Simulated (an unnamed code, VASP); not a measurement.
# Na16Ti2Si29O70 (glassy 74SiO2-21Na2O-5TiO2 (mol %)) in two plane-wave programs, part 2 of 2

One calculation is typed for both programs; each brings its own data sets. How far apart do they land? Of the first pair: The structure shown is the start of the unnamed-code relaxation below; VASP solves that cell, so the two are compared at the walk's first step.

VASP 6.6.1 and the unnamed code.

So far. Step 4 (Comparison): The forces differ by 24 meV/Å r.m.s., which is 2.7 % of the r.m.s. force of 0.866 eV/Å (both taken over all components).

**5. The unnamed code: relaxation, revPBE**

This run makes the geometry at which the two programs are then compared. The cell compared in this pair holds 1679.58 Å³, against 1632.16 Å³ for the pair before.

The structure compared here is the end of the unnamed-code relaxation.

This is the run of step 2 again, met here at its other cell.

**6. VASP: single point, revPBE, relaxed cell, pair 2**

The same cell, functional, mesh and smearing now go to VASP, with its own data sets.

Contents of INCAR:

```
SYSTEM = Na16Ti2Si29O70
PREC = Accurate
ENCUT = 600
EDIFF = 1E-06
NELM = 120
ISMEAR = 0
SIGMA = 0.05
LREAL = Auto
ALGO = Normal
GGA = RE
NBANDS = 432
LASPH = .TRUE.
LORBIT = 11
LWAVE = .FALSE.
LCHARG = .FALSE.
ISIF = 2
GGA_COMPAT = .FALSE.
EFERMI = MIDGAP
NCORE = 4
```

Contents of POSCAR:

```
Na16Ti2Si29O70
1.0
   12.3087560000     -0.0233130000      0.0939930000
   -0.0233130000     11.5417210000     -0.0478580000
    0.0939930000     -0.0478580000     11.8236650000
Si Na Ti O
29 16 2 70
Direct
    0.2592900000      0.9645500000      0.1581700000
    0.5725900000      0.5480900000      0.4015000000
    0.7834000000      0.6381300000      0.1179700000
    0.7604600000      0.1952400000      0.5782800000
    0.7931000000      0.4648800000      0.5230400000
    0.9448800000      0.4033400000      0.8855000000
    0.9825500000      0.1611400000      0.8499600000
    0.7735000000      0.0618200000      0.1739500000
    0.4415500000      0.6474200000      0.6106700000
    0.0426500000      0.2871500000      0.3444100000
    0.8835200000      0.9467700000      0.5862300000
    0.7651200000      0.5610000000      0.7704300000
    0.5284800000      0.4997700000      0.8010000000
    0.4856100000      0.3740300000      0.2097400000
    0.0129800000      0.9392800000      0.1754400000
    0.5207600000      0.9098400000      0.5887800000
    0.0474600000      0.5186700000      0.4692000000
    0.1532900000      0.5623700000      0.9180900000
    0.9856700000      0.7414400000      0.9836100000
    0.3959500000      0.1426800000      0.3213900000
    0.3176100000      0.9324100000      0.9031000000
    0.3623500000      0.4345100000      0.9963500000
    0.6266700000      0.0562600000      0.4036800000
    0.8466800000      0.8154100000      0.8103400000
    0.6925400000      0.8584400000      0.0136600000
    0.5537800000      0.9645000000      0.8401200000
    0.7294400000      0.1713300000      0.8397000000
    0.3310000000      0.1054300000      0.5787000000
    0.1871600000      0.6536900000      0.6624100000
    0.9137500000      0.0409500000      0.3789100000
[... 81 atom lines left out ...]
    0.5176200000      0.0831700000      0.3319800000
    0.5111500000      0.4429000000      0.3291000000
    0.4954800000      0.5527100000      0.5201800000
    0.0199000000      0.8760200000      0.2939900000
    0.5731500000      0.6695100000      0.3407500000
    0.8273100000      0.6650000000      0.2415300000
```

Contents of KPOINTS:

```
Automatic mesh
0
Gamma
1 1 1
0 0 0
```

Potentials, in the order of the species: Si, Na_pv, Ti_sv and O (PBE family, release 64).

Run with:

```sh
> mpirun -np 16 vasp_gam
```

The log of the run:

```text
[banner, memory and clock lines left out]
running   16 mpi-ranks, on    1 nodes
[...]
[... a notice as in an earlier step ...]

 LDA part: xc-table for (Slater+PW92), standard interpolation
 POSCAR, INCAR and KPOINTS ok, starting setup
[...]
entering main loop
       N       E                     dE             d eps       ncg     rms          rms(c)
DAV:   1     0.980809187324E+04    0.98081E+04   -0.38729E+05   872   0.191E+03
DAV:   2     0.686640781215E+03   -0.91215E+04   -0.85460E+04   968   0.504E+02
DAV:   3    -0.829720427753E+03   -0.15164E+04   -0.14763E+04   936   0.219E+02
DAV:   4    -0.936396805971E+03   -0.10668E+03   -0.10524E+03  1096   0.616E+01
[...]
DAV:  19    -0.809890966222E+03    0.47421E-05   -0.26831E-05  1048   0.152E-02    0.127E-02
DAV:  20    -0.809890964817E+03    0.14045E-05   -0.16577E-05   992   0.118E-02    0.645E-03
DAV:  21    -0.809890964776E+03    0.40731E-07   -0.83686E-06  1032   0.727E-03
   1 F= -.80989096E+03 E0= -.80989096E+03  d E =-.108618-102
```

Hardware: 16 MPI ranks of AMD EPYC 7R43 (Zen 3), shared host.

OUTCAR, selected parts (step 6):

```text
  FREE ENERGIE OF THE ION-ELECTRON SYSTEM (eV)
  ---------------------------------------------------
  free  energy   TOTEN  =      -809.8909647764 eV

  energy  without entropy=     -809.8909647764  energy(sigma->0) =     -809.89096478

[... 2 further parts left out ...]
[key lines of the parts left out:]
E-fermi :   2.9375
```

The run ends at a pressure of -0.28 GPa, with forces up to 0.12 eV/Å.

**7. Side by side**

What differs besides the data sets and the points named for the pairs above, as far as they apply: the data sets hold 704 valence electrons in the unnamed code (on its default PAW (the set named soft_2) files) and 672 in VASP; the cutoff is 420 eV in the unnamed code and 600 eV in VASP (PREC = Accurate, projectors in real space). Total energies have different zeros and are not compared.

The two programs side by side:

| quantity | unnamed code | VASP | difference |
| --- | --- | --- | --- |
| pressure (GPa) | 0.01 | -0.28 | +0.29 |
| gap on the k mesh (eV) | 1.565 | 1.530 | +0.034 |

Forces on 7 of the 117 atoms, those with the largest forces and the largest differences (eV/Å; atoms numbered as in POSCAR):

| atom | unnamed code x, y, z | VASP x, y, z |
| --- | --- | --- |
| Si1 | 0.014, -0.017, 0.009 | 0.003, 0.090, 0.015 |
| Si2 | 0.005, -0.020, -0.003 | 0.006, -0.118, 0.030 |
| Si13 | -0.005, 0.001, 0.004 | 0.007, 0.084, 0.086 |
| Si15 | 0.004, -0.005, 0.005 | -0.022, 0.054, -0.077 |
| Si17 | -0.012, 0.006, -0.002 | -0.050, 0.030, 0.067 |
| Si21 | 0.005, -0.008, 0.003 | -0.001, 0.120, 0.005 |
| Si22 | -0.017, 0.000, -0.001 | -0.015, 0.102, 0.044 |

The forces differ by 26 meV/Å r.m.s., where the r.m.s. force is 0.006 eV/Å in the unnamed code and 0.027 eV/Å in VASP: the atoms lie near their places of rest in the unnamed code, so a percentage would say little (all taken over all components). A gap on the mesh is an upper bound, since the band edges may lie between its points.

**8. Outcome**

```yaml
r_m_s_force_difference_single_point_revpbe_start_cell_pair_1: 2.7 % of the r.m.s. force
r_m_s_force_difference_single_point_revpbe_relaxed_cell_pair_2: 26 meV/Å
```

What this shows: The r.m.s. force difference is 26 meV/Å (single point, revPBE, relaxed cell, pair 2), beyond the 12 meV/Å picked in this series as the mark of a large difference. The data sets hold unlike numbers of valence electrons (704 in the unnamed code and 672 in VASP), so part of the differences may come from the potentials. What causes the difference of the single point, revPBE, relaxed cell, pair 2 pair stays open here. Such differences can come from data sets, numerical settings and the points named under the comparisons, not from the functional's error against experiment.

[Lines on the potential files, build, host, timing and source positions are cut from VASP's logs without a mark.]

[Logs are printed without paths, hosts, clocks, repeated set-up lines and the standing remarks that a program may print on its own settings, such as how far it seeks lower states.]

[Hosts, paths, dates, database ids (printed as entryN), source tags and the programs' standing remarks are cut or masked in the printed files.]

[VASP runs that did not converge can be left out without a line of their own.]
